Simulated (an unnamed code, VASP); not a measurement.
# MoS2 in two plane-wave programs, part 2 of 3

One calculation is typed for both programs; each brings its own data sets. How far apart do they land? The cell is taken from a series of runs on this material, whose earlier steps may have relaxed, scaled, displaced or heated it; both programs get it as it stands.

VASP 6.6.1 and the unnamed code.

So far: Starting point; the unnamed code: zone-centre phonons, PBEsol, pair 1.

## Step 3: VASP: zone-centre phonons, PBEsol, pair 1

Level of this step: PBEsol, no spin polarisation; plane waves and PAW (Mo_sv, S) (VASP).

The same cell, functional, mesh and smearing now go to VASP, with its own data sets.

Lines of VASP's logs that name or quote its potential files are left out.

The input, INCAR:

```
SYSTEM = MoS2
PREC = Accurate
ENCUT = 500
EDIFF = 1E-08
NELM = 120
ISMEAR = 1
SIGMA = 0.2
LREAL = .FALSE.
ALGO = Normal
GGA = PS
NBANDS = 19
LASPH = .TRUE.
LORBIT = 11
LWAVE = .FALSE.
LCHARG = .FALSE.
ISIF = 2
IBRION = 8
GGA_COMPAT = .FALSE.
NELMDL = -8
KPAR = 2
```

The input, POSCAR:

```
MoS2
1.0
    3.1431599889      0.0000000000      0.0000000000
   -1.5715799945      2.6951053451      0.0000000000
    0.0000000000      0.0000000000     29.5040000000
Mo S
1 2
Direct
    0.0000000000      0.0000000000      0.3389370933
    0.3344958044      0.6689916087      0.3930857961
    0.6655041956      0.3310083913      0.2847883905
```

The input, KPOINTS:

```
Automatic mesh
0
Gamma
15 15 1
0 0 0
```

PAW data sets: Mo_sv and S (PBE family, release 64).

Command:

```sh
mpirun -np 2 vasp_std
```

Numbers of over 12 decimals in the logs are rounded to 6 here.

What it wrote:

```text
[banner, memory and clock lines left out]
running    2 mpi-ranks, on    1 nodes
 distrk:  each k-point on    1 cores,    2 groups
 distr:  one band on    1 cores,    1 groups

 POSCAR found type information on POSCAR MoS
 POSCAR found :  2 types and       3 ions
|                                                                             |
|               ----> ADVICE to this user running VASP <----                  |
|                                                                             |
|     You enforced a specific xc type in the INCAR file but a different       |
|     [... a line on the potential file left out ...]
|     I HOPE YOU KNOW WHAT YOU ARE DOING!                                     |
|                                                                             |

 LDA part: xc-table for (Slater+PW92), standard interpolation
 POSCAR, INCAR and KPOINTS ok, starting setup
 FFT: planning ... GRIDC
 FFT: planning ... GRID_SOFT
 FFT: planning ... GRID
 WAVECAR not read
 entering main loop
       N       E                     dE             d eps       ncg     rms          rms(c)
DAV:   1     0.148138986109E+03    0.14814E+03   -0.12810E+04  3448   0.100E+03
DAV:   2    -0.113031258279E+02   -0.15944E+03   -0.15585E+03  3447   0.217E+02
DAV:   3    -0.239265493705E+02   -0.12623E+02   -0.12460E+02  3266   0.560E+01
DAV:   4    -0.241025331351E+02   -0.17598E+00   -0.17503E+00  3255   0.719E+00
DAV:   5    -0.241063134696E+02   -0.37803E-02   -0.37780E-02  3317   0.103E+00
DAV:   6    -0.241064411409E+02   -0.12767E-03   -0.12767E-03  3312   0.172E-01
DAV:   7    -0.241064471564E+02   -0.60156E-05   -0.60156E-05  3351   0.334E-02
DAV:   8    -0.241064474680E+02   -0.31159E-06   -0.31169E-06  3375   0.703E-03    0.248E+01
DAV:   9    -0.231595272743E+02    0.94692E+00   -0.14588E+01  2536   0.215E+01    0.946E+00
DAV:  10    -0.230757260800E+02    0.83801E-01   -0.11642E+01  2568   0.175E+01    0.711E+00
DAV:  11    -0.225681491909E+02    0.50758E+00   -0.26925E+00  2565   0.880E+00    0.174E+00
DAV:  12    -0.225751012422E+02   -0.69521E-02   -0.96535E-02  2943   0.183E+00    0.102E+00
DAV:  13    -0.225664646204E+02    0.86366E-02   -0.50600E-02  2710   0.126E+00    0.177E-01
DAV:  14    -0.225662405326E+02    0.22409E-03   -0.16784E-03  2896   0.254E-01    0.769E-02
[...]
DAV:  23    -0.225665140622E+02   -0.15756E-04   -0.63849E-07  2721   0.209E-03    0.908E-04
DAV:  24    -0.225665155483E+02   -0.14861E-05   -0.15721E-08  2792   0.532E-04    0.566E-04
DAV:  25    -0.225665202188E+02   -0.46705E-05   -0.15260E-07  2601   0.882E-04    0.206E-04
DAV:  26    -0.225665206452E+02   -0.42634E-06   -0.24773E-09  2532   0.219E-04    0.965E-05
DAV:  27    -0.225665210258E+02   -0.38069E-06   -0.29763E-09  2185   0.219E-04    0.101E-04
DAV:  28    -0.225665210964E+02   -0.70555E-07    0.35953E-10  2029   0.719E-05    0.744E-05
DAV:  29    -0.225665211153E+02   -0.18937E-07    0.55568E-10  1689   0.412E-05    0.142E-05
DAV:  30    -0.225665211195E+02   -0.41928E-08    0.63222E-10  1627   0.258E-05
   1 F= -.22566521E+02 E0= -.22565723E+02  d E =-.239547E-02
 Linear response reoptimize wavefunctions to high precision
DAV:   1    -0.225665211216E+02   -0.20741E-08    0.65818E-10  1888   0.153E-05
DAV:   2    -0.225665211216E+02   -0.20009E-10    0.66498E-10  1594   0.488E-06
 Linear response DOF=           6
 Linear response progress:
  Degree of freedom:   1/  6
       N       E                     dE             d eps       ncg     rms          rms(c)
RMM:   1    -0.770792661449E+00   -0.77079E+00    0.35729E+00  2631   0.205E+01
RMM:   2    -0.567749770671E+00    0.20304E+00   -0.27816E-01  3660   0.365E+00    0.136E-01
RMM:   3    -0.567293279331E+00    0.45649E-03   -0.62337E-03  4812   0.507E-01    0.707E-02
RMM:   4    -0.566325320576E+00    0.96796E-03   -0.61814E-04  5322   0.161E-01    0.261E-02
RMM:   5    -0.566127161030E+00    0.19816E-03   -0.91318E-05  5607   0.515E-02    0.703E-03
RMM:   6    -0.566163054547E+00   -0.35894E-04   -0.13869E-05  5145   0.175E-02    0.364E-03
RMM:   7    -0.566176869955E+00   -0.13815E-04    0.42291E-06  5150   0.782E-03    0.149E-03
RMM:   8    -0.566198514607E+00   -0.21645E-04   -0.29244E-06  5013   0.396E-03    0.491E-04
RMM:   9    -0.566196428126E+00    0.20865E-05   -0.18358E-06  5281   0.177E-03    0.112E-04
RMM:  10    -0.566197519487E+00   -0.10914E-05   -0.53181E-07  5745   0.869E-04    0.543E-05
RMM:  11    -0.566198912992E+00   -0.13935E-05   -0.39336E-07  5205   0.500E-04    0.108E-05
RMM:  12    -0.566198995056E+00   -0.82064E-07    0.49394E-08  5954   0.256E-04    0.112E-05
RMM:  13    -0.566199397039E+00   -0.40198E-06   -0.14844E-07  5212   0.162E-04    0.285E-06
RMM:  14    -0.566199390029E+00    0.70096E-08    0.42358E-08  5855   0.912E-05    0.350E-06
 first order change of Fermi-energy   0.68430E-03
 force on displaced ion       1 direction 1 :  -7.489   0.000   0.000
 Linear response progress:
  Degree of freedom:   2/  6
       N       E                     dE             d eps       ncg     rms          rms(c)
RMM:   1    -0.768892850054E+00   -0.76889E+00    0.35974E+00  2606   0.206E+01
RMM:   2    -0.565955342710E+00    0.20294E+00   -0.28078E-01  3667   0.369E+00    0.137E-01
RMM:   3    -0.565424564635E+00    0.53078E-03   -0.61273E-03  4851   0.512E-01    0.707E-02
[...]
Degree of freedom:   3/  6
       N       E                     dE             d eps       ncg     rms          rms(c)
RMM:   1    -0.960311307901E+00   -0.96031E+00    0.43675E+00  2593   0.212E+01
RMM:   2    -0.764745317480E+00    0.19557E+00   -0.29195E-01  3713   0.356E+00    0.197E-01
RMM:   3    -0.763601897173E+00    0.11434E-02   -0.81820E-03  4738   0.558E-01    0.124E-01
RMM:   4    -0.762510189134E+00    0.10917E-02   -0.92988E-04  5513   0.184E-01    0.701E-02
RMM:   5    -0.762077490312E+00    0.43270E-03   -0.12461E-04  5665   0.602E-02    0.761E-03
RMM:   6    -0.762175001761E+00   -0.97511E-04   -0.30746E-05  5191   0.224E-02    0.385E-03
RMM:   7    -0.762188796296E+00   -0.13795E-04   -0.72426E-06  5017   0.904E-03    0.197E-03
RMM:   8    -0.762206350698E+00   -0.17554E-04    0.19505E-06  4952   0.499E-03    0.105E-03
RMM:   9    -0.762210559557E+00   -0.42089E-05   -0.16611E-06  4984   0.245E-03    0.839E-04
RMM:  10    -0.762211897678E+00   -0.13381E-05   -0.92115E-07  5068   0.133E-03    0.269E-04
RMM:  11    -0.762214069564E+00   -0.21719E-05   -0.29033E-07  4974   0.103E-03    0.981E-05
RMM:  12    -0.762212555306E+00    0.15143E-05   -0.27756E-07  4832   0.539E-04    0.643E-05
RMM:  13    -0.762212118130E+00    0.43718E-06   -0.21735E-07  4532   0.505E-04    0.133E-04
RMM:  14    -0.762212641191E+00   -0.52306E-06   -0.12197E-07  4899   0.252E-04    0.470E-05
RMM:  15    -0.762213201782E+00   -0.56059E-06   -0.83594E-08  5127   0.212E-04    0.325E-05
RMM:  16    -0.762213208528E+00   -0.67458E-08   -0.43476E-08  5536   0.107E-04    0.189E-05
 first order change of Fermi-energy   0.15546E-02
 force on displaced ion       1 direction 3 :   0.000  -0.187 -22.915
 Linear response progress:
  Degree of freedom:   4/  6
       N       E                     dE             d eps       ncg     rms          rms(c)
RMM:   1    -0.103882198363E+00   -0.10388E+00   -0.12464E-01 10635   0.175E+00
RMM:   2    -0.906017475667E-01    0.13280E-01   -0.11937E-02  7254   0.553E-01    0.118E-01
RMM:   3    -0.910058448028E-01   -0.40410E-03   -0.53800E-04  7162   0.125E-01    0.652E-02
RMM:   4    -0.912952805748E-01   -0.28944E-03   -0.91922E-05  7402   0.523E-02    0.131E-02
RMM:   5    -0.912769518508E-01    0.18329E-04   -0.42086E-06  7752   0.123E-02    0.571E-03
RMM:   6    -0.912584566046E-01    0.18495E-04   -0.84528E-07  7629   0.425E-03    0.232E-03
RMM:   7    -0.912617872732E-01   -0.33307E-05    0.20226E-07  7140   0.166E-03    0.147E-03
RMM:   8    -0.912684394703E-01   -0.66522E-05   -0.16840E-07  7091   0.114E-03    0.356E-04
RMM:   9    -0.912681474031E-01    0.29207E-06    0.32777E-08  8227   0.288E-04    0.143E-04
RMM:  10    -0.912674345639E-01    0.71284E-06   -0.26623E-09  7442   0.956E-05    0.310E-05
RMM:  11    -0.912675251977E-01   -0.90634E-07   -0.41408E-08  8211   0.412E-05    0.722E-06
RMM:  12    -0.912675683704E-01   -0.43173E-07    0.96441E-09  8183   0.173E-05    0.344E-06
RMM:  13    -0.912675886482E-01   -0.20278E-07    0.15847E-08  7749   0.120E-05    0.149E-06
RMM:  14    -0.912675818071E-01    0.68410E-08    0.96939E-09  7014   0.943E-06    0.450E-07
 first order change of Fermi-energy  -0.34855E-03
 force on displaced ion       2 direction 1 :  -5.890   0.012  -0.004
 Linear response progress:
  Degree of freedom:   5/  6
       N       E                     dE             d eps       ncg     rms          rms(c)
RMM:   1    -0.103556668181E+00   -0.10356E+00   -0.12691E-01  5983   0.175E+00
RMM:   2    -0.901187750384E-01    0.13438E-01   -0.12083E-02  4044   0.558E-01    0.116E-01
RMM:   3    -0.905265350786E-01   -0.40776E-03   -0.55586E-04  4022   0.126E-01    0.647E-02
RMM:   4    -0.908184148229E-01   -0.29188E-03   -0.87352E-05  4206   0.520E-02    0.132E-02
RMM:   5    -0.908027899156E-01    0.15625E-04   -0.41938E-06  4238   0.144E-02    0.831E-03
RMM:   6    -0.907881243278E-01    0.14666E-04   -0.49106E-06  3972   0.753E-03    0.345E-03
RMM:   7    -0.907818891223E-01    0.62352E-05    0.47100E-08  4354   0.279E-03    0.157E-03
RMM:   8    -0.907886323543E-01   -0.67432E-05   -0.64669E-08  4135   0.112E-03    0.594E-04
RMM:   9    -0.907909421643E-01   -0.23098E-05    0.12376E-07  4564   0.540E-04    0.119E-04
RMM:  10    -0.907904301755E-01    0.51199E-06   -0.24331E-09  4328   0.120E-04    0.593E-05
RMM:  11    -0.907900545544E-01    0.37562E-06   -0.28663E-08  4270   0.709E-05    0.155E-05
RMM:  12    -0.907901478943E-01   -0.93340E-07   -0.45387E-08  4559   0.282E-05    0.452E-06
RMM:  13    -0.907901578232E-01   -0.99289E-08    0.19432E-08  4603   0.149E-05    0.131E-06
 first order change of Fermi-energy  -0.19258E-01
 force on displaced ion       2 direction 2 :   0.000  -6.064  -0.104
 Linear response progress:
  Degree of freedom:   6/  6
       N       E                     dE             d eps       ncg     rms          rms(c)
RMM:   1    -0.176630134080E+00   -0.17663E+00   -0.12544E-01  6112   0.188E+00
RMM:   2    -0.158847123887E+00    0.17783E-01   -0.14839E-02  4067   0.622E-01    0.361E-01
RMM:   3    -0.159026030310E+00   -0.17891E-03   -0.94479E-04  3914   0.174E-01    0.251E-01
RMM:   4    -0.159466765223E+00   -0.44073E-03   -0.68022E-04  3785   0.149E-01    0.876E-02
RMM:   5    -0.159215361423E+00    0.25140E-03   -0.34527E-04  3773   0.110E-01    0.359E-02
RMM:   6    -0.159229077341E+00   -0.13716E-04   -0.19142E-05  4029   0.264E-02    0.864E-03
RMM:   7    -0.159224527077E+00    0.45503E-05   -0.15693E-06  4356   0.730E-03    0.410E-03
RMM:   8    -0.159224354063E+00    0.17301E-06   -0.71746E-08  4310   0.156E-03    0.201E-03
RMM:   9    -0.159226736807E+00   -0.23827E-05    0.18865E-08  4257   0.728E-04    0.807E-04
RMM:  10    -0.159227845425E+00   -0.11086E-05    0.14847E-09  4379   0.329E-04    0.191E-04
RMM:  11    -0.159227583945E+00    0.26148E-06    0.35290E-08  4148   0.164E-04    0.279E-05
RMM:  12    -0.159227735421E+00   -0.15148E-06    0.12597E-08  4476   0.525E-05    0.174E-05
RMM:  13    -0.159228091568E+00   -0.35615E-06    0.12934E-08  4373   0.687E-05    0.229E-05
RMM:  14    -0.159228126219E+00   -0.34651E-07   -0.36845E-08  4329   0.286E-05    0.125E-05
RMM:  15    -0.159228270089E+00   -0.14387E-06   -0.40563E-08  4670   0.596E-05    0.817E-06
RMM:  16    -0.159228294529E+00   -0.24439E-07   -0.15822E-08  4438   0.209E-05    0.339E-06
RMM:  17    -0.159228294499E+00    0.29343E-10    0.88517E-09  4265   0.122E-05    0.176E-06
 first order change of Fermi-energy  -0.50968E+00
 force on displaced ion       2 direction 3 :   0.000  -0.080 -13.364
 Linear response finished
```

Parts of OUTCAR (step 3):

```text
ion  position               nearest neighbor table
   1  0.000  0.000  0.339-   3 2.41   2 2.41   3 2.41   2 2.41   3 2.41   2 2.41
   2  0.334  0.669  0.393-   1 2.41   1 2.41   1 2.41
   3  0.666  0.331  0.285-   1 2.41   1 2.41   1 2.41

  LATTYP: Found a base centered orthorhombic cell.
 ALAT       =     3.1431599889
 B/A-ratio  =     1.7149017897
 C/A-ratio  =     9.3867318572

 Subroutine GETGRP returns: Found  4 space group operations
 (whereof  2 operations were pure point group operations)

The static configuration has the point symmetry C_1h.
 The point group associated with its full space group is C_2h.

 Found     64 irreducible k-points:

   k-points           NKPTS =     64   k-points in BZ     NKDIM =     64   number of bands    NBANDS=     19

   dimension x,y,z NGX =    24 NGY =   24 NGZ =  216
   dimension x,y,z NGXF=    48 NGYF=   48 NGZF=  432

   ENCUT  =  500.0 eV  36.75 Ry    6.06 a.u.   5.73  5.69 53.79*2*pi/ulx,y,z

   NELECT =      26.0000    total number of electrons

 k-points in reciprocal lattice and weights: Automatic mesh
   0.00000000  0.00000000  0.00000000       0.004
   0.06666667 -0.00000000  0.00000000       0.018
   0.13333333 -0.00000000  0.00000000       0.018
   0.20000000 -0.00000000  0.00000000       0.018
   0.26666667 -0.00000000  0.00000000       0.018
   0.33333333  0.00000000  0.00000000       0.018
   0.40000000 -0.00000000  0.00000000       0.018
   0.46666667  0.00000000  0.00000000       0.018
   0.00000000  0.06666667  0.00000000       0.009
[...]
0.00000000  0.46666667  0.00000000       0.009
   0.06666667  0.46666667  0.00000000       0.009

 average (electrostatic) potential at core
       1 -84.5767       2 -94.5162       3 -94.5162

  Total       -0.5082172      0.0805907     -0.0126649     -0.0000000     -0.0011341      0.0000000
  in kB       -3.2578931      0.5166212     -0.0811875     -0.0000000     -0.0072704      0.0000000
  external PRESSURE =      -0.9408198 kB  Pullay stress =       0.0000000 kB

  energy-cutoff  :      500.00
  volume of cell :      249.93
      direct lattice vectors                 reciprocal lattice vectors
     3.143159989  0.000000000  0.000000000     0.318151161  0.185521505  0.000000000
    -1.571579994  2.695105345  0.000000000     0.000000000  0.371043010  0.000000000
     0.000000000  0.000000000 29.504000000     0.000000000  0.000000000  0.033893709

 POSITION                                       TOTAL-FORCE (eV/Angst)
 -----------------------------------------------------------------------------------
      0.00000      0.00000     10.00000         0.000000      0.000000      0.000000
      0.00000      1.80300     11.59760         0.000000     -0.000264      0.002995
      1.57158      0.89210      8.40240        -0.000000      0.000264     -0.002995
 -----------------------------------------------------------------------------------
    total drift:                                0.000000      0.000000      0.000040

 Eigenvectors and eigenvalues of the dynamical matrix
 ----------------------------------------------------

   1 f  =   12.068681 THz    75.829762 2PiTHz  402.567882 cm-1    49.912034 meV
             X         Y         Z           dx          dy          dz
      0.000000  0.000000 10.000000     0.000000   -0.008040   -0.633045
      0.000000  1.803003 11.597603    -0.000000    0.007341    0.547303
      1.571580  0.892102  8.402397    -0.000000    0.007341    0.547303

   2 f  =   10.791655 THz    67.805965 2PiTHz  359.970848 cm-1    44.630677 meV
             X         Y         Z           dx          dy          dz
      0.000000  0.000000 10.000000     0.000000   -0.000000   -0.000000
      0.000000  1.803003 11.597603    -0.000000    0.008268    0.707058
      1.571580  0.892102  8.402397     0.000000   -0.008268   -0.707058

   3 f  =    7.864462 THz    49.413875 2PiTHz  262.330231 cm-1    32.524789 meV
             X         Y         Z           dx          dy          dz
      0.000000  0.000000 10.000000     0.000000    0.000000   -0.000000
      0.000000  1.803003 11.597603     0.000000   -0.707058    0.008268
      1.571580  0.892102  8.402397    -0.000000    0.707058   -0.008268

   4 f  =    7.838964 THz    49.253665 2PiTHz  261.479701 cm-1    32.419337 meV
             X         Y         Z           dx          dy          dz
      0.000000  0.000000 10.000000    -0.000000   -0.000000   -0.000000
      0.000000  1.803003 11.597603    -0.707107   -0.000000    0.000000
      1.571580  0.892102  8.402397     0.707107    0.000000   -0.000000

   5 f  =    7.149181 THz    44.919631 2PiTHz  238.471018 cm-1    29.566625 meV
             X         Y         Z           dx          dy          dz
      0.000000  0.000000 10.000000     0.000000   -0.633815    0.008155
      0.000000  1.803003 11.597603    -0.000000    0.546857   -0.007275
      1.571580  0.892102  8.402397    -0.000000    0.546857   -0.007275

   6 f  =    6.886195 THz    43.267239 2PiTHz  229.698739 cm-1    28.479001 meV
             X         Y         Z           dx          dy          dz
      0.000000  0.000000 10.000000    -0.634299   -0.000000    0.000000
      0.000000  1.803003 11.597603     0.546656    0.000000   -0.000000
      1.571580  0.892102  8.402397     0.546656    0.000000   -0.000000

   7 f/i=    0.002512 THz     0.015786 2PiTHz    0.083807 cm-1     0.010391 meV
             X         Y         Z           dx          dy          dz
      0.000000  0.000000 10.000000     0.000000    0.029266   -0.773514
      0.000000  1.803003 11.597603     0.000000    0.016776   -0.447357
      1.571580  0.892102  8.402397     0.000000    0.016776   -0.447357

   8 f/i=    0.009357 THz     0.058795 2PiTHz    0.312131 cm-1     0.038699 meV
             X         Y         Z           dx          dy          dz
      0.000000  0.000000 10.000000     0.000000   -0.772889   -0.029392
      0.000000  1.803003 11.597603     0.000000   -0.447897   -0.016667
      1.571580  0.892102  8.402397     0.000000   -0.447897   -0.016667

   9 f/i=    0.011876 THz     0.074617 2PiTHz    0.396129 cm-1     0.049114 meV
             X         Y         Z           dx          dy          dz
      0.000000  0.000000 10.000000     0.773088    0.000000    0.000000
      0.000000  1.803003 11.597603     0.448517    0.000000    0.000000
      1.571580  0.892102  8.402397     0.448517    0.000000    0.000000

 ELASTIC MODULI CONTR FROM IONIC RELAXATION (kBar)
 Direction    XX          YY          ZZ          XY          YZ          ZX
 --------------------------------------------------------------------------------
 XX        -198.2925   -116.0087   -281.2358      0.0000    103.2881     -0.0000
 YY        -116.0087   -192.6477   -277.2255      0.0000   -105.4562      0.0000
 ZZ        -281.2358   -277.2255   -500.6495      0.0000     -3.3234      0.0000
 XY           0.0000      0.0000      0.0000    -44.1640      0.0000    100.5871
 YZ         103.2881   -105.4562     -3.3234      0.0000   -274.3319      0.0000
 ZX          -0.0000      0.0000      0.0000    100.5871      0.0000   -229.0953
 --------------------------------------------------------------------------------
```

## Step 4: Differences

Known differences besides the potentials themselves: the unnamed code cuts the interaction across the vacuum, VASP repeats the sheet without a dipole correction; the cutoff is 420 eV in the unnamed code and 500 eV in VASP; the unnamed code makes its cores anew for this functional, VASP keeps those of its PBE data sets. Total energies have different zeros and are not compared.

Compared:

| quantity | unnamed code | VASP | difference |
| --- | --- | --- | --- |
| optical mode 1 (cm⁻¹) | 229.2 | 229.7 | -0.23 % |
| optical mode 2 (cm⁻¹) | 238.4 | 238.5 | -0.03 % |
| optical mode 3 (cm⁻¹) | 261.6 | 261.5 | +0.06 % |
| optical mode 4 (cm⁻¹) | 262.5 | 262.3 | +0.07 % |
| optical mode 5 (cm⁻¹) | 360.4 | 360.0 | +0.11 % |
| optical mode 6 (cm⁻¹) | 402.1 | 402.6 | -0.12 % |

Modes are paired by rising frequency, not by their patterns, so a pair may set unlike modes beside each other; they are those without the splitting of longitudinal modes. Where the cell holds vacuum, a pressure given here is an average over it and none of the material.

(Continued in part 3 of 3.)

[Lines on the potential files, build, host, timing and source positions are cut from VASP's logs without a mark.]

[Logs are printed without paths, hosts, clocks, repeated set-up lines and the standing remarks that a program may print on its own settings, such as how far it seeks lower states.]

[Hosts, paths, dates, database ids (printed as entryN), source tags and the programs' standing remarks are cut or masked in the printed files.]

[VASP runs that did not converge can be left out without a line of their own.]
